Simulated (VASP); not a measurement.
# ZrAs in VASP: notebook, part 2 of 2

VASP 6.6.1. The steps go on from the part before.

**5. Relaxation of shape and atoms at fixed volume, PBE (21.62 Å³/atom)**

This run uses another cell than the first one, of 21.62 Å³/atom.

Input file INCAR:

```
PREC = Accurate
ENCUT = 500
EDIFF = 1E-7
ISMEAR = 0
SIGMA = 0.05
LREAL = F
LASPH = T
NELM = 120
ALGO = Normal
ISIF = 4
LWAVE = F
LCHARG = F
GGA = PE
IBRION = 2
NSW = 60
EDIFFG = -0.01
GGA_COMPAT = F
NELMIN = 4
```

Input file KPOINTS:

```
Automatic mesh
0
Gamma
  10 10 10
```

Input file POSCAR:

```
ZrAs
1.0
    3.7387888099      0.0000000000      0.0000000000
   -1.8693944050      3.2378860888      0.0000000000
    0.0000000000      0.0000000000      3.5717742272
Zr As
1 1
Direct
    0.0000000000      0.0000000000      0.0000000000
    0.6666666667      0.3333333333      0.5000000000
```

Command:

```bash
$ cat potpaw_PBE.64/Zr_sv/POTCAR potpaw_PBE.64/As/POTCAR > POTCAR
$ mpirun -np 1 vasp_std > vasp.out
```

It took 94 s on 1 thread of AMD EPYC 7R13, shared host; peak memory 0.16 GiB.

It converged, with:

| Quantity | Value |
| --- | --- |
| Free energy | -15.1743 eV |
| Energy gained by relaxing | 0.1 meV/atom |
| Ionic steps | 2 |
| Pressure after relaxing | -3.8 GPa |
| Band gap on the k mesh | zero (an odd number of electrons rules out a gap without spin polarisation) |

Step by step:
| step | energy change (eV) | largest force (eV/Å) | pressure (GPa) | volume (Å³) |
| --- | --- | --- | --- | --- |
| 1 | 0.0000 | 0.0000 | -3.92 | 43.24 |
| 2 | -0.0002 | 0.0000 | -3.84 | 43.24 |

Final structure:
```xyz
2
Lattice="3.7432 0.0000 0.0000 -1.8716 3.2417 0.0000 0.0000 0.0000 3.5634" Properties=species:S:1:pos:R:3 pbc="T T T"
Zr    0.0000    0.0000    0.0000
As    1.8716    1.0806    1.7817
```

Levels at points of the mesh, in eV from the Fermi level:
| k point | band 4 | band 5 | band 6 | band 7 | band 8 | band 9 | band 10 | band 11 | band 12 |
| --- | --- | --- | --- | --- | --- | --- | --- | --- | --- |
| (0.00, 0.00, 0.00) | -26.96 | -11.80 | -1.59 | -1.59 | -1.34 | 0.15 | 2.40 | 2.40 | 3.38 |
| (0.50, 0.00, 0.00) | -26.93 | -10.36 | -4.85 | -1.56 | -1.08 | -0.61 | 1.97 | 3.03 | 3.26 |
| (0.00, 0.00, 0.50) | -27.06 | -10.26 | -5.53 | -0.86 | -0.86 | 0.55 | 0.55 | 3.38 | 3.38 |
| (0.50, 0.00, 0.50) | -27.10 | -10.00 | -4.02 | -3.33 | -2.33 | 0.20 | 2.95 | 3.65 | 3.69 |

Caveat: an odd number of electrons without spin polarisation forces a metal; a magnetic or distorted state may lie lower.

**6. Single point, PBE (atom 1 (Zr) moved 0.12 Å along x)**

Input file INCAR:

```
PREC     = Accurate       # precision mode
ENCUT    = 500            # plane-wave cutoff, eV
EDIFF    = 1E-6           # SCF threshold, eV
ISMEAR   = 0              # smearing method
SIGMA    = 0.05           # smearing width, eV
LREAL    = False          # projectors in reciprocal space
LASPH    = True           # aspherical terms in the spheres
NELM     = 120            # most SCF steps
ALGO     = Normal         # electronic algorithm
ISIF     = 2              # what is computed and relaxed
LWAVE    = False          # write WAVECAR
LCHARG   = False          # write CHGCAR
GGA      = PE             # functional
NBANDS   = 16             # bands
GGA_COMPAT= False
```

Input file KPOINTS:

```
regular mesh
0
Gamma
  10 10 10
```

Input file POSCAR:

```
ZrAs
1.0
    3.6848312681      0.0000000000      0.0000000000
   -1.8424156340      3.1911574869      0.0000000000
    0.0000000000      0.0000000000      3.5357155332
Zr As
1 1
Direct
    0.0325659416      0.0000000000      0.0000000000
    0.6666666667      0.3333333333      0.5000000000
```

Potentials or basis: VASP PAW PBE potentials, release 64 (Zr_sv, As).

Command:

```bash
$ cat potpaw_PBE.64/Zr_sv/POTCAR potpaw_PBE.64/As/POTCAR > POTCAR
$ mpirun -np 1 vasp_std > vasp.out
```

OUTCAR:

```text
PREC = Accurate
   ENCUT = 500
   EDIFF = 1E-6
   ISMEAR = 0
   LREAL = False
   LASPH = True
   NELM = 120
   ISIF = 2
   GGA = PE

 ion  position               nearest neighbor table
   1  0.033  0.000  0.000-   2 2.69   2 2.69   2 2.77   2 2.77   2 2.85   2 2.85
   2  0.667  0.333  0.500-   1 2.69   1 2.69   1 2.77   1 2.77   1 2.85   1 2.85

  LATTYP: Found a hexagonal cell.
 ALAT       =     3.6848312681
 C/A-ratio  =     0.9595325473

  Lattice vectors:

[... 642 lines left out ...]

------------------------ aborting loop because EDIFF is reached ----------------------------------------

  FORCE on cell =-STRESS in cart. coord.  units (eV):
  Direction    XX          YY          ZZ          XY          YZ          ZX
  --------------------------------------------------------------------------------------
  -------------------------------------------------------------------------------------
  Total        0.1138897      0.1007739      0.3581792      0.7212005      0.0000000      0.0000000
  in kB        4.3888624      3.8834292     13.8028183     27.7922332      0.0000000      0.0000000
  external PRESSURE =       7.3583699 kB  Pullay stress =       0.0000000 kB

 VOLUME and BASIS-vectors are now :
 -----------------------------------------------------------------------------
  energy-cutoff  :      500.00
  volume of cell :       41.58
      direct lattice vectors                 reciprocal lattice vectors
     3.684831268  0.000000000  0.000000000     0.271382847  0.156682960  0.000000000
    -1.842415634  3.191157487  0.000000000     0.000000000  0.313365919  0.000000000
     0.000000000  0.000000000  3.535715533     0.000000000  0.000000000  0.282828183

 POSITION                                       TOTAL-FORCE (eV/Angst)
 -----------------------------------------------------------------------------------
      0.12000      0.00000      0.00000        -0.836259     -0.109035      0.000000
      1.84242      1.06372      1.76786         0.836259      0.109035      0.000000
 -----------------------------------------------------------------------------------
    total drift:                                0.000051      0.000014      0.000000

  FREE ENERGIE OF THE ION-ELECTRON SYSTEM (eV)
  ---------------------------------------------------
  free  energy   TOTEN  =       -15.1429542021 eV

  energy  without entropy=      -15.1390098243  energy(sigma->0) =      -15.14098201
```

OSZICAR:

```text
N       E                     dE             d eps       ncg     rms          rms(c)
DAV:   1     0.102014709861E+03    0.10201E+03   -0.79204E+03  9984   0.945E+02
DAV:   2    -0.114842550749E+02   -0.11350E+03   -0.10828E+03 13184   0.257E+02
DAV:   3    -0.162472455696E+02   -0.47630E+01   -0.47184E+01 16808   0.428E+01
DAV:   4    -0.162860578633E+02   -0.38812E-01   -0.38782E-01 11744   0.422E+00
DAV:   5    -0.162866696275E+02   -0.61176E-03   -0.61175E-03 14376   0.360E-01    0.125E+01
DAV:   6    -0.151693541268E+02    0.11173E+01   -0.16406E+00 11184   0.974E+00    0.450E+00
DAV:   7    -0.151466010233E+02    0.22753E-01   -0.17346E-01 13392   0.277E+00    0.171E+00
DAV:   8    -0.151444767114E+02    0.21243E-02   -0.31948E-02 10928   0.119E+00    0.267E-01
DAV:   9    -0.151428803411E+02    0.15964E-02   -0.30906E-03 11872   0.413E-01    0.152E-01
DAV:  10    -0.151429690452E+02   -0.88704E-04   -0.41921E-04 12216   0.182E-01    0.389E-02
DAV:  11    -0.151429550953E+02    0.13950E-04   -0.30898E-05 12928   0.432E-02    0.941E-03
DAV:  12    -0.151429540952E+02    0.10002E-05   -0.46739E-06 12304   0.160E-02    0.227E-03
DAV:  13    -0.151429542021E+02   -0.10692E-06   -0.18843E-07  6304   0.327E-03
   1 F= -.15142954E+02 E0= -.15140982E+02  d E =-.394438E-02
```

It took 5.3 min on 1 thread of AMD EPYC 7R13, shared host; peak memory 0.29 GiB.

What came out:

| Property | Result |
| --- | --- |
| Free energy | -15.1430 eV |
| Pressure | 0.7 GPa |
| Largest force | 0.843 eV/Å |
| Band gap on the k mesh | zero (an odd number of electrons rules out a gap without spin polarisation) |

Forces on the atoms (eV/Å):
```
Zr  -0.836 -0.109  0.000
As   0.836  0.109  0.000
```

Stress tensor (GPa, compression positive):
```
0.44 2.78 0.00
2.78 0.39 0.00
0.00 0.00 1.38
```

Levels at points of the mesh, in eV from the Fermi level:
| k point | band 6 | band 7 | band 8 | band 9 | band 10 | band 11 | band 12 | band 13 |
| --- | --- | --- | --- | --- | --- | --- | --- | --- |
| (0.00, 0.00, 0.00) | -1.69 | -1.55 | -1.34 | 0.12 | 2.40 | 2.65 | 3.52 | 4.19 |
| (0.50, 0.00, 0.00) | -5.06 | -1.87 | -1.23 | -0.40 | 2.12 | 3.15 | 3.47 | 5.47 |
| (0.00, 0.50, 0.00) | -4.98 | -1.70 | -1.42 | -0.24 | 2.05 | 3.22 | 3.53 | 5.29 |
| (0.50, 0.50, 0.00) | -4.89 | -1.48 | -1.27 | -0.47 | 1.95 | 3.29 | 3.57 | 4.80 |
| (0.00, 0.00, 0.50) | -5.66 | -1.22 | -0.39 | 0.53 | 0.62 | 2.93 | 3.38 | 4.11 |
| (0.50, 0.00, 0.50) | -3.97 | -3.30 | -2.24 | 0.09 | 3.16 | 3.84 | 3.88 | 5.50 |
| (0.00, 0.50, 0.50) | -4.08 | -3.42 | -2.33 | 0.19 | 3.14 | 3.76 | 3.87 | 5.51 |
| (0.50, 0.50, 0.50) | -4.23 | -3.56 | -2.51 | 0.34 | 3.14 | 3.86 | 3.88 | 5.49 |

Caveat: the cell differs from its parent crystal (atom 1 (Zr) moved 0.12 Å along x); an odd number of electrons without spin polarisation forces a metal; a magnetic or distorted state may lie lower.

**7. Overview**

| task | cell | gap on the mesh (eV) | pressure (GPa) |
| --- | --- | --- | --- |
| relaxation of cell and atoms | relaxed from a = 3.638, b = 3.638, c = 3.550 Å, angles 90.0, 90.0, 120.0°, 2 atoms, atomic positions A | none | 0.0 |
| relaxation of shape and atoms at fixed volume | relaxed from a = 3.660, b = 3.660, c = 3.512 Å, angles 90.0, 90.0, 120.0°, 2 atoms, atomic positions A | none | 2.5 |
| relaxation of shape and atoms at fixed volume | relaxed from a = 3.709, b = 3.709, c = 3.559 Å, angles 90.0, 90.0, 120.0°, 2 atoms, atomic positions A | none | -1.9 |
| relaxation of shape and atoms at fixed volume | relaxed from a = 3.739, b = 3.739, c = 3.572 Å, angles 90.0, 90.0, 120.0°, 2 atoms, atomic positions A | none | -3.8 |
| single point | a = 3.685, b = 3.685, c = 3.536 Å, angles 90.0, 90.0, 120.0°, 2 atoms, atomic positions B | none | 0.7 |

Alike in all rows: level PBE; potentials or basis VASP PAW PBE potentials, release 64 (Zr_sv, As); no spin polarisation; k mesh 10 × 10 × 10; cutoff (eV) 500; smearing gaussian 0.05 eV.

Caveats: an odd number of electrons without spin polarisation forces a metal; a magnetic or distorted state may lie lower.

Total energies depend on the potentials used, so only differences within one code and one set of settings carry meaning.
